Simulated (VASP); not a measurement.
Computed with PBEsol GGA, VASP's PBE PAW potentials (set 64) (plane waves; VASP).

VASP input:

**INCAR**
```
ALGO=Normal
CSHIFT=0.1
EDIFF=1E-7
ENCUT=400
GGA=PS
ISMEAR=0
LASPH=.TRUE.
LCHARG=.FALSE.
LOPTICS=.TRUE.
LREAL=.FALSE.
LWAVE=.FALSE.
NBANDS=24
NEDOS=1001
NELM=100
PREC=Accurate
SIGMA=0.01
SYSTEM=Mg2Si
```

**KPOINTS**
```
Automatic mesh
0
Gamma
14 14 14
0 0 0
```

**POSCAR**
```
Mg2Si
1
    0.0000000000     3.1607800822     3.1607800822
    3.1607800822     0.0000000000     3.1607800822
    3.1607800822     3.1607800822     0.0000000000
Mg Si
2 1
Direct
  0.2500000000   0.2500000000   0.2500000000
  0.7500000000   0.7500000000   0.7500000000
  0.0000000000   0.0000000000   0.0000000000
```

POTCAR, in this order: Mg Si (PBE.64 set). Program: vasp_std.

Output of the run:

File OUTCAR:
```
 ion  position               nearest neighbor table
   1  0.250  0.250  0.250-   3 2.74   3 2.74   3 2.74   3 2.74   2 3.16   2 3.16   2 3.16   2 3.16
                             2 3.16   2 3.16
   2  0.750  0.750  0.750-   3 2.74   3 2.74   3 2.74   3 2.74   1 3.16   1 3.16   1 3.16   1 3.16
                             1 3.16   1 3.16
   3  0.000  0.000  0.000-   2 2.74   2 2.74   2 2.74   1 2.74   2 2.74   1 2.74   1 2.74   1 2.74
  LATTYP: Found a face centered cubic cell.
 ALAT       =     6.3215601644
 Subroutine PRICEL returns:
 Original cell was already a primitive cell.
 Subroutine GETGRP returns: Found 48 space group operations
The static configuration has the point symmetry O_h .
The dynamic configuration has the point symmetry O_h .
 Subroutine INISYM returns: Found 48 space group operations
 Subroutine IBZKPT returns following result:
 Found    104 irreducible k-points:

 Following reciprocal coordinates:
            Coordinates               Weight
  0.000000  0.000000  0.000000      1.000000
  0.071429  0.000000  0.000000      8.000000
  0.142857  0.000000  0.000000      8.000000
  0.214286  0.000000  0.000000      8.000000
  0.285714  0.000000  0.000000      8.000000
  0.357143  0.000000  0.000000      8.000000
  0.428571  0.000000  0.000000      8.000000
  0.500000  0.000000  0.000000      4.000000
  0.071429  0.071429  0.000000      6.000000
  0.142857  0.071429  0.000000     24.000000
  0.214286  0.071429  0.000000     24.000000
  0.285714  0.071429  0.000000     24.000000
  0.357143  0.071429  0.000000     24.000000
  0.428571  0.071429  0.000000     24.000000
  0.500000  0.071429  0.000000     24.000000
 -0.428571  0.071429  0.000000     24.000000
 -0.357143  0.071429  0.000000     24.000000
 -0.285714  0.071429  0.000000     24.000000
 -0.214286  0.071429  0.000000     24.000000
 -0.142857  0.071429  0.000000     24.000000
 -0.071429  0.071429  0.000000     12.000000
  0.142857  0.142857  0.000000      6.000000
  0.214286  0.142857  0.000000     24.000000
  0.285714  0.142857  0.000000     24.000000
  0.357143  0.142857  0.000000     24.000000
  0.428571  0.142857  0.000000     24.000000
  0.500000  0.142857  0.000000     24.000000
 -0.428571  0.142857  0.000000     24.000000
 -0.357143  0.142857  0.000000     24.000000
 -0.285714  0.142857  0.000000     24.000000
 -0.214286  0.142857  0.000000     24.000000
 -0.142857  0.142857  0.000000     12.000000
  0.214286  0.214286  0.000000      6.000000
  0.285714  0.214286  0.000000     24.000000
  0.357143  0.214286  0.000000     24.000000
  0.428571  0.214286  0.000000     24.000000
  0.500000  0.214286  0.000000     24.000000
 -0.428571  0.214286  0.000000     24.000000
 -0.357143  0.214286  0.000000     24.000000
 -0.285714  0.214286  0.000000     24.000000
   k-points           NKPTS =    104   k-points in BZ     NKDIM =    104   number of bands    NBANDS=     24
   number of dos      NEDOS =   1001   number of ions     NIONS =      3
   total plane-waves  NPLWV =  27000
   dimension x,y,z NGX =    30 NGY =   30 NGZ =   30
   dimension x,y,z NGXF=    60 NGYF=   60 NGZF=   60
   ions per type =               2   1
   PREC   = accura    normal or accurate (medium, high low for compatibility)
   ISTART =      0    job   : 0-new  1-cont  2-samecut
   ICHARG =      2    charge: 1-file 2-atom 10-const
   ISPIN  =      1    spin polarized calculation?
   LNONCOLLINEAR =      F non collinear calculations
   LSORBIT =      F    spin-orbit coupling
   INIWAV =      1    electr: 0-lowe 1-rand  2-diag
   ENCUT  =  400.0 eV  29.40 Ry    5.42 a.u.   7.29  7.29  7.29*2*pi/ulx,y,z
   NELM   =    100;   NELMIN=  2; NELMDL= -5     # of ELM steps
   EDIFF  = 0.1E-06   stopping-criterion for ELM
...
```

**OSZICAR**
```
       N       E                     dE             d eps       ncg     rms          rms(c)
DAV:   1     0.390673081746E+01    0.39067E+01   -0.21248E+03  4992   0.196E+02
DAV:   2    -0.984435951434E+01   -0.13751E+02   -0.13211E+02  6336   0.456E+01
DAV:   3    -0.102169156934E+02   -0.37256E+00   -0.37068E+00  6480   0.533E+00
DAV:   4    -0.102187811356E+02   -0.18654E-02   -0.18653E-02  5728   0.443E-01
DAV:   5    -0.102187975573E+02   -0.16422E-04   -0.16422E-04  6560   0.409E-02    0.351E+00
DAV:   6    -0.974814007539E+01    0.47066E+00   -0.55246E-01  6120   0.147E+00    0.197E+00
DAV:   7    -0.967587700431E+01    0.72263E-01   -0.21075E-01  6352   0.960E-01    0.821E-01
DAV:   8    -0.967287699708E+01    0.30000E-02   -0.89705E-03  5640   0.259E-01    0.200E-01
DAV:   9    -0.967283528589E+01    0.41711E-04   -0.13472E-04  6376   0.323E-02    0.144E-01
DAV:  10    -0.967284971341E+01   -0.14428E-04   -0.65475E-05  6120   0.182E-02    0.797E-02
DAV:  11    -0.967284354728E+01    0.61661E-05   -0.81119E-06  6000   0.660E-03    0.192E-02
DAV:  12    -0.967284318721E+01    0.36007E-06   -0.79213E-07  6256   0.205E-03    0.578E-03
DAV:  13    -0.967284302947E+01    0.15774E-06   -0.36097E-08  3896   0.535E-04    0.233E-03
DAV:  14    -0.967284303368E+01   -0.42089E-08   -0.33009E-09  3264   0.156E-04
   1 F= -.96728430E+01 E0= -.96728430E+01  d E =-.765371E-17
 imaginary and real dielectric function
```

OUTCAR:
```
------------------------ aborting loop because EDIFF is reached ----------------------------------------
  FORCE on cell =-STRESS in cart. coord.  units (eV):
  Direction    XX          YY          ZZ          XY          YZ          ZX
  --------------------------------------------------------------------------------------
  Total        0.0379425      0.0379425      0.0379425      0.0000000      0.0000000     -0.0000000
  in kB        0.9625510      0.9625510      0.9625510      0.0000000      0.0000000     -0.0000000
  external PRESSURE =       0.9625510 kB  Pullay stress =       0.0000000 kB
  volume of cell :       63.16
      direct lattice vectors                 reciprocal lattice vectors
     0.000000000  3.160780082  3.160780082    -0.158188797  0.158188797  0.158188797
     3.160780082  0.000000000  3.160780082     0.158188797 -0.158188797  0.158188797
     3.160780082  3.160780082  0.000000000     0.158188797  0.158188797 -0.158188797
  FREE ENERGIE OF THE ION-ELECTRON SYSTEM (eV)
  ---------------------------------------------------
  free  energy   TOTEN  =        -9.6728430337 eV

  energy  without entropy=       -9.6728430337  energy(sigma->0) =       -9.67284303

 plasma frequency squared (from intraband transitions) (eV^2)
  --------------------------------------------------------------------------------------
       0.000      -0.000      -0.000
      -0.000       0.000       0.000
      -0.000       0.000       0.000

 plasma frequency squared (from interband transitions, int dw w eps(2)(w)) (eV^2)
  --------------------------------------------------------------------------------------
     161.449       0.000       0.000      -0.000      -0.000      -0.000
       0.000       0.000     161.449       0.000      -0.000       0.000
      -0.000       0.000      -0.000      -0.000     161.449       0.000
```
(Selected blocks of OUTCAR.)

The compound is Mg2Si in the antifluorite structure. It was relaxed first.
